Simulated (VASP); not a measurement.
Computed with optB86b-vdW, VASP's PBE PAW potentials (set 64) (plane waves; VASP).

VASP input:

File POSCAR:
```
Yb
1
    0.0000000000     2.6508494435     2.6508494435
    2.6508494435     0.0000000000     2.6508494435
    2.6508494435     2.6508494435     0.0000000000
Yb
1
Direct
  0.0000000000   0.0000000000   0.0000000000
```

### INCAR
```
# general
SYSTEM    =  Yb
PREC      =  Accurate
ENCUT     =  520
LREAL     =  F
LASPH     =  T

# electronic loop
EDIFF     =  1E-6
NELM      =  100
ALGO      =  Normal
LMAXMIX   =  6

# smearing
ISMEAR    =  0
SIGMA     =  0.05

# functional
GGA       =  MK
LUSE_VDW  =  T
AGGAC     =  0.0
PARAM1    =  0.1234
PARAM2    =  1.0

# ions
IBRION    =  2
NSW       =  60
ISIF      =  3
EDIFFG    =  -0.01

# output
LWAVE     =  F
LCHARG    =  F
```

File KPOINTS:
```
Automatic mesh
0
Gamma
8 8 8
0 0 0
```

POTCAR, in this order: Yb_2 (PBE.64 set). Program: vasp_std.

Output

### OUTCAR
```
 ion  position               nearest neighbor table
   1  0.000  0.000  0.000-
  LATTYP: Found a face centered cubic cell.
 ALAT       =     5.3016988870
 Subroutine PRICEL returns:
 Original cell was already a primitive cell.
 Subroutine GETGRP returns: Found 48 space group operations
The static configuration has the point symmetry O_h .
The dynamic configuration has the point symmetry O_h .
 Subroutine INISYM returns: Found 48 space group operations
 Subroutine IBZKPT returns following result:
 Found     29 irreducible k-points:

 Following reciprocal coordinates:
            Coordinates               Weight
  0.000000  0.000000  0.000000      1.000000
  0.125000  0.000000  0.000000      8.000000
  0.250000  0.000000  0.000000      8.000000
  0.375000  0.000000  0.000000      8.000000
  0.500000  0.000000  0.000000      4.000000
  0.125000  0.125000  0.000000      6.000000
  0.250000  0.125000  0.000000     24.000000
  0.375000  0.125000  0.000000     24.000000
  0.500000  0.125000  0.000000     24.000000
 -0.375000  0.125000  0.000000     24.000000
 -0.250000  0.125000  0.000000     24.000000
 -0.125000  0.125000  0.000000     12.000000
  0.250000  0.250000  0.000000      6.000000
  0.375000  0.250000  0.000000     24.000000
  0.500000  0.250000  0.000000     24.000000
 -0.375000  0.250000  0.000000     24.000000
 -0.250000  0.250000  0.000000     12.000000
  0.375000  0.375000  0.000000      6.000000
  0.500000  0.375000  0.000000     24.000000
 -0.375000  0.375000  0.000000     12.000000
  0.500000  0.500000  0.000000      3.000000
  0.375000  0.250000  0.125000     24.000000
  0.500000  0.250000  0.125000     48.000000
 -0.375000  0.250000  0.125000     24.000000
  0.500000  0.375000  0.125000     24.000000
...
```

File OSZICAR:
```
       N       E                     dE             d eps       ncg     rms          rms(c)
DAV:   1     0.517071251514E+01    0.51707E+01   -0.43943E+03   480   0.882E+02
DAV:   2     0.946364268008E+00   -0.42243E+01   -0.42190E+01   576   0.508E+01
DAV:   3     0.922936951973E+00   -0.23427E-01   -0.23427E-01   648   0.437E+00
DAV:   4     0.922882325437E+00   -0.54627E-04   -0.54626E-04   592   0.182E-01
DAV:   5     0.922881969696E+00   -0.35574E-06   -0.35588E-06   680   0.114E-02    0.808E+00
DAV:   6     0.912257019873E+00   -0.10625E-01   -0.12563E-03   584   0.287E-01    0.485E+00
DAV:   7     0.906105146389E+00   -0.61519E-02   -0.28809E-03   552   0.469E-01    0.564E-02
DAV:   8     0.906053161038E+00   -0.51985E-04   -0.67588E-05   496   0.747E-02    0.134E-02
DAV:   9     0.906046468089E+00   -0.66929E-05   -0.90058E-06   584   0.264E-02    0.330E-03
DAV:  10     0.906046971952E+00    0.50386E-06   -0.21600E-06   464   0.120E-02
   1 F= 0.90604697E+00 E0= 0.90611849E+00  d E =0.906047E+00
```

OUTCAR:
```
------------------------ aborting loop because EDIFF is reached ----------------------------------------
  FORCE on cell =-STRESS in cart. coord.  units (eV):
  Direction    XX          YY          ZZ          XY          YZ          ZX
  --------------------------------------------------------------------------------------
  Total       -0.0027983     -0.0027983     -0.0027983      0.0000000      0.0000000      0.0000000
  in kB       -0.1203417     -0.1203417     -0.1203417      0.0000000      0.0000000      0.0000000
  external PRESSURE =      -0.1203417 kB  Pullay stress =       0.0000000 kB
  volume of cell :       37.26
      direct lattice vectors                 reciprocal lattice vectors
     0.000000000  2.650849443  2.650849443    -0.188618785  0.188618785  0.188618785
     2.650849443  0.000000000  2.650849443     0.188618785 -0.188618785  0.188618785
     2.650849443  2.650849443  0.000000000     0.188618785  0.188618785 -0.188618785
 POSITION                                       TOTAL-FORCE (eV/Angst)
 -----------------------------------------------------------------------------------
      0.00000      0.00000      0.00000         0.000000      0.000000     -0.000000
 -----------------------------------------------------------------------------------
    total drift:                               -0.000000     -0.000000     -0.000000
  FREE ENERGIE OF THE ION-ELECTRON SYSTEM (eV)
  ---------------------------------------------------
  free  energy   TOTEN  =         0.9060469720 eV

  energy  without entropy=        0.9061900004  energy(sigma->0) =        0.90611849

 reached required accuracy - stopping structural energy minimisation
```
(Selected blocks of OUTCAR.)

The 4f electrons are frozen in the core of the potential for divalent Yb, so the 4f levels are missing from the bands. The 4f shell of divalent Yb is full and carries no moment.

The crystal is elemental Yb in the fcc structure. It was relaxed first, which changed the volume by -9 %. The start is the result of an earlier pass.
